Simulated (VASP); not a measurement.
Method: PBEsol GGA, VASP's PBE PAW potentials (set 64) (plane waves; VASP).

VASP input:

**KPOINTS**
```
Automatic mesh
0
Gamma
5 5 3
0 0 0
```

INCAR:
```
SYSTEM = Sm2SO2
PREC = Accurate
ENCUT = 400
EDIFF = 1E-6
NELM = 100
ALGO = Normal
LREAL = .FALSE.
LASPH = .TRUE.
ISMEAR = -1
SIGMA = 0.02
GGA = PS
LMAXMIX = 6
LWAVE = .FALSE.
LCHARG = .FALSE.
ISIF = 2
ISPIN = 2
LORBIT = 11
```

### POSCAR
```
Sm2SO2
1
    3.8242920000     0.0000000000     0.0000000000
   -1.9121470000     3.3119340000     0.0000000000
    0.0000000000     0.0000000000     6.5975590000
Sm S O
2 1 2
Direct
  0.3333330000   0.6666670000   0.2814200000
  0.6666670000   0.3333330000   0.7185800000
  0.0000000000   0.0000000000   0.0000000000
  0.3333330000   0.6666670000   0.6293000000
  0.6666670000   0.3333330000   0.3707000000
```

POTCAR, in this order: Sm S O (PBE.64 set). Program: vasp_std. The INCAR's line for the spin-polarised start is left out here.

The run has a ferromagnetic start (both Sm moments parallel) and no spin–orbit coupling, so the cell moment is spin only. Other spin orders were not tried in this run.

Estimate the energy per atom (σ→0), cell moment, largest force, band gap (on the k-mesh).

| Quantity | Value |
|---|---|
| energy per atom (σ→0) | -9.674 eV/atom |
| cell moment | 10.00 μB |
| band gap (on the k-mesh) | none (metal, semimetal or under 0.01 eV) |
| largest force | 0.281 eV/Å |

File OSZICAR:
```
...
DAV:  46    -0.483776446082E+02   -0.98208E-05   -0.61215E-05  3144   0.466E-02    0.531E-01
DAV:  47    -0.483776455428E+02   -0.93455E-06   -0.84165E-05  2856   0.112E-01    0.907E-01
DAV:  48    -0.483776506225E+02   -0.50797E-05   -0.34550E-05  2997   0.638E-02    0.395E-01
DAV:  49    -0.483776449947E+02    0.56279E-05   -0.55802E-05  2693   0.708E-02    0.146E-01
DAV:  50    -0.483776498843E+02   -0.48896E-05   -0.18345E-05  2689   0.779E-02    0.247E-01
DAV:  51    -0.483776525022E+02   -0.26180E-05   -0.18529E-05  2450   0.507E-02    0.845E-02
DAV:  52    -0.483776530735E+02   -0.57123E-06   -0.36747E-06  1526   0.264E-02
   1 F= -.48377653E+02 E0= -.48369189E+02  d E =-.169290E-01  mag=    10.0000
```

The structure comes from a computed database's Sm2SO2 entry; how it stands against other phases isn't given here. The cell was not relaxed at this level: the database's lattice was scaled by 0.98, which changes its volume by -5.9 %. The missing gap is a failure of plain PBEsol, which without a Hubbard U leaves the part-filled Sm 4f shell at the Fermi level; the real compound is an insulator. The k-mesh is coarse (spacing up to 0.38 per Å, 2π included), so the numbers may not be converged in it.
